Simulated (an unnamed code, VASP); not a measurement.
# AlN: VASP beside the unnamed code, part 2 of 2

One calculation is typed for both programs; each brings its own data sets. How far apart do they land? The cell is taken from a series of runs on this material, whose earlier steps may have relaxed, scaled, displaced or heated it; both programs get it as it stands.

VASP 6.6.1 and the unnamed code.

So far: The starting structure; the unnamed code: G0W0 gap, PBE; VASP: G0W0 gap, PBE.

## Step 3: VASP: G0W0 gap, PBE (continued)

Level of this step: G0W0 on PBE; plane waves and PAW (Al_GW, N_GW) (VASP).

Numbers of over 12 decimals in the logs are rounded to 6 here.

Parts of OUTCAR (step 3):

```text
ion  position               nearest neighbor table
   1  0.333  0.667  0.500-   2 1.80   2 1.80   2 1.80
   2  0.667  0.333  0.500-   1 1.80   1 1.80   1 1.80

  LATTYP: Found a hexagonal cell.
 ALAT       =     3.1108290794
 C/A-ratio  =     7.4578189312

 Subroutine GETGRP returns: Found 12 space group operations
 (whereof 12 operations were pure point group operations)

The static configuration has the point symmetry D_3h.

 Found      7 irreducible k-points:

   k-points           NKPTS =      7   k-points in BZ     NKDIM =     36   number of bands    NBANDS=    211

   dimension x,y,z NGX =    24 NGY =   24 NGZ =  162
   dimension x,y,z NGXF=    48 NGYF=   48 NGZF=  324

   ENCUT  =  450.0 eV  33.07 Ry    5.75 a.u.   5.38  5.38 40.13*2*pi/ulx,y,z

   NELECT =       8.0000    total number of electrons

  energy-cutoff  :      450.00
  volume of cell :      194.43
      direct lattice vectors                 reciprocal lattice vectors
     3.110829079  0.000000000  0.000000000     0.321457713  0.185593697 -0.000000000
    -1.555414540  2.694057010  0.000000000     0.000000000  0.371187394  0.000000000
     0.000000000  0.000000000 23.200000000     0.000000000 -0.000000000  0.043103448

 k-points in reciprocal lattice and weights: Automatic mesh
   0.00000000  0.00000000  0.00000000       0.028
   0.16666667  0.00000000  0.00000000       0.167
   0.33333333  0.00000000  0.00000000       0.167
   0.50000000  0.00000000  0.00000000       0.083
   0.16666667  0.16666667  0.00000000       0.167
   0.33333333  0.16666667  0.00000000       0.333
   0.33333333  0.33333333  0.00000000       0.056

 E-fermi :  -2.7302

 QP shifts <psi_nk| G(iteration)W_0 |psi_nk>: iteration 1
 for sc-GW calculations column KS-energies equals QP-energies in previous step
 and V_xc(KS)=  KS-energies - (<T + V_ion + V_H > + <T+V_H+V_ion>^1  + <V_x>^1)
 k-point   1 :       0.0000    0.0000    0.0000
  band No.  KS-energies  QP-energies   sigma(KS)   V_xc(KS)     V^pw_x(r,r')   Z            occupation Imag(sigma)
      1     -17.9361     -19.8529     -18.2092     -15.4821     -25.2099       0.7029       2.0000       1.2115
      2      -6.4941      -8.2833     -14.0413     -11.6964     -16.3463       0.7630       2.0000       0.1955
      3      -4.9006      -6.1045     -18.2529     -16.7144     -21.0392       0.7825       2.0000       0.1322
      4      -4.9006      -6.1045     -18.2529     -16.7144     -21.0392       0.7825       2.0000       0.1322
      5      -1.2540      -0.1336      -5.3764      -6.6822      -3.4190       0.8581       0.0000      -0.0784
      6       0.6692       1.2790      -2.4854      -3.1593      -1.5133       0.9049       0.0000      -0.0582
      7       1.0925       0.9830      -0.6461      -0.5318      -0.2040       0.9577       0.0000      -0.0269
      8       1.6490       1.8635      -1.5080      -1.7372      -0.7364       0.9359       0.0000      -0.0409
    ...

 k-point   2 :       0.1667    0.0000    0.0000
  band No.  KS-energies  QP-energies   sigma(KS)   V_xc(KS)     V^pw_x(r,r')   Z            occupation Imag(sigma)
      1     -17.6435     -19.5611     -18.3760     -15.6709     -25.3244       0.7089       2.0000       1.1733
      2      -6.1703      -7.5723     -17.1748     -15.3555     -19.9667       0.7706       2.0000       0.1611
      3      -6.1176      -7.8704     -14.3047     -12.0387     -16.5470       0.7735       2.0000       0.1798
      4      -5.1049      -6.3614     -18.0989     -16.4916     -20.8997       0.7817       2.0000       0.1362
      5      -0.4045       0.7359      -5.2676      -6.5966      -3.4194       0.8581       0.0000      -0.0821
      6       1.1041       1.8857      -3.1681      -4.0467      -2.0246       0.8896       0.0000      -0.0690
      7       1.6850       1.5574      -0.6085      -0.4754      -0.1892       0.9585       0.0000      -0.0265
      8       2.2126       2.3205      -1.4017      -1.5168      -0.7760       0.9371       0.0000      -0.0413
    ...

 k-point   3 :       0.3333    0.0000    0.0000
  band No.  KS-energies  QP-energies   sigma(KS)   V_xc(KS)     V^pw_x(r,r')   Z            occupation Imag(sigma)
      1     -16.9519     -18.8440     -18.8673     -16.2152     -25.7066       0.7134       2.0000       1.0732
      2      -8.1385      -9.7585     -16.1249     -13.9574     -19.2835       0.7474       2.0000       0.2452
      3      -5.4741      -6.8099     -17.8578     -16.1352     -20.6973       0.7755       2.0000       0.1436
      4      -5.1661      -6.7395     -15.2295     -13.2051     -17.3811       0.7772       2.0000       0.1477
      5       1.1679       2.4326      -5.3735      -6.8696      -3.1980       0.8453       0.0000      -0.1048
      6       1.6193       2.9885      -5.8216      -7.4594      -3.7561       0.8360       0.0000      -0.1069
      7       3.3538       3.4716      -1.2270      -1.3522      -0.5147       0.9416       0.0000      -0.0394
      8       3.5599       3.6805      -1.1250      -1.2538      -0.3791       0.9360       0.0000      -0.0459
    ...

 k-point   4 :       0.5000    0.0000    0.0000
  band No.  KS-energies  QP-energies   sigma(KS)   V_xc(KS)     V^pw_x(r,r')   Z            occupation Imag(sigma)
      1     -16.5243     -18.4067     -19.2710     -16.6501     -26.0563       0.7182       2.0000       1.0039
      2      -9.0601     -10.7431     -15.5520     -13.2608     -18.9017       0.7345       2.0000       0.3024
      3      -5.6428      -7.0077     -17.7586     -15.9894     -20.6196       0.7715       2.0000       0.1472
      4      -4.5031      -5.9208     -16.2731     -14.4544     -18.4678       0.7795       2.0000       0.1316
      5       1.1512       2.4532      -5.2167      -6.7695      -2.7304       0.8384       0.0000      -0.1048
      6       2.0301       3.6109      -6.5422      -8.4453      -3.7833       0.8306       0.0000      -0.1171
      7       4.1727       5.5011      -5.6979      -7.3135      -3.2370       0.8222       0.0000      -0.1807
      8       5.3754       6.2407      -3.0558      -4.0456      -1.3547       0.8742       0.0000      -0.1550
    ...

[... 3 further parts left out ...]
```

## Step 4: Side by side

Known differences besides the potentials themselves: fixed occupations in the unnamed code, narrow Gaussian smearing in VASP; the unnamed code cuts the interaction across the vacuum, VASP repeats the sheet without a dipole correction; the cutoff is 420 eV in the unnamed code and 450 eV in VASP; VASP leaves aspherical gradient terms in its spheres out (LASPH is not set), the unnamed code keeps them; the unnamed code integrates over frequency by contour deformation, VASP on a grid of NOMEGA points; the unnamed code's G0W0 levels solve the quasiparticle equation, VASP's are linearised. Total energies have different zeros and are not compared.

The two programs side by side:

```csv
quantity,unnamed code,VASP,difference
G0W0 gap on the mesh (eV),5.18,5.41,-0.23
Kohn-Sham gap under it (eV),2.95,2.95,0.00
```

Where the cell holds vacuum, a pressure given here is an average over it and none of the material.

## Step 5: Summary of results

| Item | Value |
| --- | --- |
| difference in G0W0 gap on the mesh (G0W0 gap, PBE) | -0.23 eV |

In words: The difference in G0W0 gap on the mesh is -0.23 eV (G0W0 gap, PBE). What causes the difference of the G0W0 gap, PBE pair stays open here. Such differences can come from data sets, numerical settings and the points named under the comparisons, not from the functional's error against experiment.

Wall times of the underlying runs (G0W0, PBE, AlN, 2 atoms, k-mesh 6×6×1, screening cutoff 60 eV), on shared hosts:

| program | cutoff | bands | empty bands | frequencies | hardware | wall time |
| --- | --- | --- | --- | --- | --- | --- |
| VASP | 450 eV | 211 | – | – | 1 × NVIDIA H100 80GB HBM3 (shared with other runs) with 1 MPI rank × 3 threads of AMD EPYC 7R13 (Zen 3) | not given |
| unnamed code | 420 eV | – | 207 | contour deformation | 4 threads of Arm Neoverse V1 | 25 s |

Each time is that of one step. Some steps read the files of earlier runs, which need not all be listed here.

[Lines on the potential files, build, host, timing and source positions are cut from VASP's logs without a mark.]

[Logs are printed without paths, hosts, clocks, repeated set-up lines and the standing remarks that a program may print on its own settings, such as how far it seeks lower states.]

[Hosts, paths, dates, database ids (printed as entryN), source tags and the programs' standing remarks are cut or masked in the printed files.]

[VASP runs that did not converge can be left out without a line of their own.]
